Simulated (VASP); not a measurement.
Method: SCAN meta-GGA, VASP's PBE PAW potentials (set 64) (plane waves; VASP).

VASP ran on this input.

**KPOINTS**
```
Automatic mesh
0
Gamma
5 5 3
0 0 0
```

**POSCAR**
```
PbI2
1.0
  4.5988473314   0.0000000000   0.0000000000
 -2.2994236657   3.9827189111   0.0000000000
  0.0000000000   0.0000000000   7.1315544671
Pb I
1 2
Direct
  0.0000000000   0.0000000000   0.0000000000
  0.3333330000   0.6666670000   0.2619099593
  0.6666670000   0.3333330000   0.7380900407
```

### INCAR
```
SYSTEM = PbI2
PREC = Accurate
ENCUT = 400
EDIFF = 1E-6
NELM = 100
ALGO = Normal
LREAL = .FALSE.
LASPH = .TRUE.
ISMEAR = 0
SIGMA = 0.05
METAGGA = SCAN
LMIXTAU = .TRUE.
LMAXMIX = 4
LWAVE = .FALSE.
LCHARG = .FALSE.
IBRION = 2
ISIF = 3
NSW = 60
EDIFFG = -0.02
```

POTCAR, in this order: Pb_d I (PBE.64 set). Program: vasp_std.

### Question
Predict the energy per atom (σ→0).

### Answer

```json
{
  "energy per atom (σ→0)": "-50.365 eV/atom"
}
```

OSZICAR:
```
...
DAV:  15    -0.151095738493E+03   -0.13884E-01   -0.90351E-03   432   0.975E-01    0.336E-02
DAV:  16    -0.151095246931E+03    0.49156E-03   -0.59643E-04   444   0.222E-01    0.287E-02
DAV:  17    -0.151095647049E+03   -0.40012E-03   -0.16212E-04   434   0.126E-01    0.152E-02
DAV:  18    -0.151095915519E+03   -0.26847E-03   -0.30773E-04   436   0.166E-01    0.392E-03
DAV:  19    -0.151095914927E+03    0.59205E-06   -0.11977E-05   486   0.350E-02    0.253E-03
DAV:  20    -0.151095916460E+03   -0.15330E-05   -0.18762E-06   340   0.127E-02    0.247E-03
DAV:  21    -0.151095916412E+03    0.48497E-07   -0.16395E-06   338   0.124E-02
   1 F= -.15109592E+03 E0= -.15109592E+03  d E =-.151096E+03
```

The structure comes from a measured PbI2 entry (P-3m1) of the Crystallography Open Database, whose conditions weren't checked. It was relaxed first. The start is the result of an earlier pass.
